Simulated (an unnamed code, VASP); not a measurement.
# TiTe2 (1T TiTe2 monolayer) in two plane-wave programs, part 2 of 2

One calculation is typed for both programs; each brings its own data sets. How far apart do they land? Of the first pair: The structure shown is the start of the unnamed-code relaxation below; VASP solves that cell, so the two are compared at the walk's first step.

VASP 6.6.1 and the unnamed code.

So far: Set-up; the unnamed code: relaxation, PBE; VASP: single point, PBE, start cell, pair 1.

### 3. VASP: single point, PBE, start cell, pair 1 (continued)

Level of this step: PBE, no spin polarisation; plane waves and PAW (Ti_sv, Te) (VASP).

Numbers of over 12 decimals in the logs are rounded to 6 here.

Parts of OUTCAR (step 3):

```text
ion  position               nearest neighbor table
   1  0.000  0.000  0.500-   2 2.78   3 2.78   3 2.78   2 2.78   2 2.78   3 2.78
   2  0.333  0.667  0.605-   1 2.78   1 2.78   1 2.78
   3  0.667  0.333  0.395-   1 2.78   1 2.78   1 2.78

  LATTYP: Found a hexagonal cell.
 ALAT       =     3.7804910000
 C/A-ratio  =     4.3486414860

 Subroutine GETGRP returns: Found 12 space group operations
 (whereof 12 operations were pure point group operations)

The static configuration has the point symmetry D_3d.

 Found      8 irreducible k-points:

   k-points           NKPTS =      8   k-points in BZ     NKDIM =      8   number of bands    NBANDS=     18

   dimension x,y,z NGX =    28 NGY =   28 NGZ =  108
   dimension x,y,z NGXF=    56 NGYF=   56 NGZF=  216

   ENCUT  =  400.0 eV  29.40 Ry    5.42 a.u.   6.17  6.17 26.81*2*pi/ulx,y,z

   NELECT =      24.0000    total number of electrons

 k-points in reciprocal lattice and weights: Automatic mesh
   0.00000000  0.00000000  0.00000000       0.020
   0.14285714 -0.00000000  0.00000000       0.122
   0.28571429 -0.00000000  0.00000000       0.122
   0.42857143  0.00000000  0.00000000       0.122
   0.14285714  0.14285714  0.00000000       0.122
   0.28571429  0.14285714  0.00000000       0.245
   0.42857143  0.14285714  0.00000000       0.122
   0.28571429  0.28571429  0.00000000       0.122

 average (electrostatic) potential at core
       1 -81.9323       2 -94.2974       3 -94.2974

 E-fermi :  -0.3556

 k-point     1 :       0.0000    0.0000    0.0000
  band No.  band energies     occupation
    ...
      6     -11.3922      2.00000
      7      -4.4411      2.00000
      8      -1.8309      2.00000
      9      -1.8309      2.00000
     10      -1.6191      2.00000
     11       0.0966      0.00024
     12       0.0966      0.00024
     13       0.2394      0.00001
     14       0.7810      0.00000
     15       0.7810      0.00000
    ...

 k-point     2 :       0.1429   -0.0000    0.0000
  band No.  band energies     occupation
    ...
      8      -2.5991      2.00000
      9      -1.8063      2.00000
     10      -1.2287      2.00000
     11      -1.0633      2.00000
     12      -0.4041      1.45037
     13       0.0993      0.00022
     14       0.8980      0.00000
     15       1.0698      0.00000
     16       2.1373      0.00000
     17       2.8003      0.00000
    ...

 k-point     3 :       0.2857   -0.0000    0.0000
  band No.  band energies     occupation
    ...
      8      -3.5381      2.00000
      9      -2.9926      2.00000
     10      -1.8618      2.00000
     11      -1.3774      2.00000
     12      -0.8765      1.99994
     13      -0.1951      0.07763
     14       1.0323      0.00000
     15       1.0423      0.00000
     16       2.0342      0.00000
     17       2.6618      0.00000
    ...

  Total       -0.1771883     -0.1771883      0.1328209     -0.0000000      0.0000000      0.0000000
  in kB       -1.3951368     -1.3951366      1.0457989     -0.0000002      0.0000000      0.0000000
  external PRESSURE =      -0.5814915 kB  Pullay stress =       0.0000000 kB

  energy-cutoff  :      400.00
  volume of cell :      203.48
      direct lattice vectors                 reciprocal lattice vectors
     3.780491000  0.000000000  0.000000000     0.264515905  0.152718300  0.000000000
    -1.890245000  3.274001000  0.000000000     0.000000000  0.305436681  0.000000000
     0.000000000  0.000000000 16.440000000     0.000000000  0.000000000  0.060827251

 POSITION                                       TOTAL-FORCE (eV/Angst)
 -----------------------------------------------------------------------------------
      0.00000      0.00000      8.22000         0.000000     -0.000000      0.000000
      0.00000      2.18267      9.94340        -0.000000      0.000000      0.061505
      1.89024      1.09133      6.49660         0.000000     -0.000000     -0.061505
 -----------------------------------------------------------------------------------
    total drift:                                0.000273     -0.000000     -0.000000

  FREE ENERGIE OF THE ION-ELECTRON SYSTEM (eV)
  ---------------------------------------------------
  free  energy   TOTEN  =       -16.1794324612 eV

  energy  without entropy=      -16.1618228405  energy(sigma->0) =      -16.17062765

 total charge
# of ion       s       p       d       tot
------------------------------------------
    1        2.167   6.123   1.842  10.131
    2        1.382   2.004   0.032   3.419
    3        1.382   2.004   0.032   3.419
--------------------------------------------------
tot          4.931  10.132   1.907  16.969

[... 3 further parts left out ...]
```

### 4. Side by side

Known differences besides the potentials themselves: the data sets hold 44 valence electrons in the unnamed code (on its PAW soft_1 files) and 24 in VASP; the cutoff is 420 eV in the unnamed code and 400 eV in VASP. Total energies have different zeros and are not compared.

Forces (eV/Å; atoms numbered as in POSCAR):

```csv
atom,"unnamed code x, y, z","VASP x, y, z"
Ti1,"0.000, 0.000, 0.000","0.000, 0.000, 0.000"
Te2,"0.000, 0.000, 0.051","0.000, 0.000, 0.062"
Te3,"0.000, 0.000, -0.051","0.000, 0.000, -0.062"
```

The forces differ by 5.1 meV/Å r.m.s., which is 17.5 % of the r.m.s. force of 0.029 eV/Å (both taken over all components). Where the cell holds vacuum, a pressure given here is an average over it and none of the material.

### 5. The unnamed code: relaxation, PBE

This run makes the geometry at which the two programs are then compared.

The structure compared here is the end of the unnamed-code relaxation.

This is the run of step 2 again, met here at its other cell.

### 6. VASP: single point, PBE, cell relaxed in part, pair 2

The same cell, functional, mesh and smearing now go to VASP, with its own data sets.

Input file INCAR:

```
SYSTEM = TiTe2
PREC = Accurate
ENCUT = 500
EDIFF = 1E-06
NELM = 120
ISMEAR = -1
SIGMA = 0.05
LREAL = .FALSE.
ALGO = Normal
GGA = PE
NBANDS = 18
LASPH = .TRUE.
LORBIT = 11
LWAVE = .FALSE.
LCHARG = .FALSE.
ISIF = 2
GGA_COMPAT = .FALSE.
```

Input file POSCAR:

```
TiTe2
1.0
    3.7570996839      0.0000000000      0.0000000000
   -1.8785498419      3.2537437708      0.0000000000
    0.0000000000      0.0000000000     16.4400000000
Ti Te
1 2
Direct
    0.0000000000      0.0000000000      0.5000000000
    0.3333333333      0.6666666667      0.6059579387
    0.6666666667      0.3333333333      0.3940420613
```

Input file KPOINTS:

```
Automatic mesh
0
Gamma
7 7 1
0 0 0
```

Potentials, in the order of the species: Ti_sv and Te (PBE family, release 64).

Started as:

```bash
mpirun -np 1 vasp_std
```

The log of the run:

```text
[... set-up lines as in an earlier step ...]
 entering main loop
       N       E                     dE             d eps       ncg     rms          rms(c)
DAV:   1     0.149979548942E+03    0.14998E+03   -0.10762E+04   344   0.103E+03
DAV:   2     0.124139117388E+01   -0.14874E+03   -0.14572E+03   350   0.249E+02
DAV:   3    -0.172076535963E+02   -0.18449E+02   -0.18176E+02   520   0.750E+01
DAV:   4    -0.184197770317E+02   -0.12121E+01   -0.12080E+01   390   0.183E+01
[...]
DAV:  20    -0.161841309570E+02   -0.22440E-04   -0.75559E-07   276   0.305E-03    0.561E-03
DAV:  21    -0.161841336116E+02   -0.26545E-05   -0.11128E-07   234   0.153E-03    0.274E-03
DAV:  22    -0.161841343559E+02   -0.74432E-06   -0.11193E-07   202   0.214E-03
   1 F= -.16184134E+02 E0= -.16174926E+02  d E =-.184162E-01
```

From OUTCAR (step 6):

```text
  Total       -0.0116256     -0.0116256      0.0158679     -0.0000000      0.0000000      0.0000000
  in kB       -0.0926806     -0.0926806      0.1265001     -0.0000000      0.0000000      0.0000000
  external PRESSURE =      -0.0196203 kB  Pullay stress =       0.0000000 kB

 POSITION                                       TOTAL-FORCE (eV/Angst)
 -----------------------------------------------------------------------------------
      0.00000      0.00000      8.22000         0.000000      0.000000      0.000000
     -0.00000      2.16916      9.96195        -0.000000      0.000000      0.008857
      1.87855      1.08458      6.47805        -0.000000      0.000000     -0.008857
 -----------------------------------------------------------------------------------
    total drift:                               -0.000000     -0.000000      0.000000

  FREE ENERGIE OF THE ION-ELECTRON SYSTEM (eV)
  ---------------------------------------------------
  free  energy   TOTEN  =       -16.1841343559 eV

  energy  without entropy=      -16.1657181889  energy(sigma->0) =      -16.17492627

[... 1 part as in an earlier step ...]

[... 2 further parts left out ...]
[key lines of the parts left out:]
E-fermi :  -0.2736
```

### 7. Side by side

What differs besides the data sets and the points named for the pairs above, as far as they apply: the data sets hold 44 valence electrons in the unnamed code (on its PAW soft_1 files) and 24 in VASP; the cutoff is 420 eV in the unnamed code and 500 eV in VASP; the unnamed code's pressure holds a Pulay correction, VASP's none. Total energies have different zeros and are not compared.

Compared:

```csv
quantity,unnamed code,VASP,difference
pressure (GPa),0.00,0.00,0.00
```

The largest component of a force difference here is 9 meV/Å. Where the cell holds vacuum, a pressure given here is an average over it and none of the material.

### 8. Outcome

```
r.m.s. force difference (single point, PBE, start cell, pair 1)          : 5.1 meV/Å
difference in pressure (single point, PBE, cell relaxed in part, pair 2) : -2.9e-4 GPa
```

**Reading.** The r.m.s. force difference is 5.1 meV/Å (single point, PBE, start cell, pair 1), within the 12 meV/Å picked in this series as the mark of a large difference. The data sets hold unlike numbers of valence electrons (44 in the unnamed code and 24 in VASP), so part of the differences may come from the potentials. Such differences can come from data sets, numerical settings and the points named under the comparisons, not from the functional's error against experiment.

[Lines on the potential files, build, host, timing and source positions are cut from VASP's logs without a mark.]

[Logs are printed without paths, hosts, clocks, repeated set-up lines and the standing remarks that a program may print on its own settings, such as how far it seeks lower states.]

[Hosts, paths, dates, database ids (printed as entryN), source tags and the programs' standing remarks are cut or masked in the printed files.]

[VASP runs that did not converge can be left out without a line of their own.]
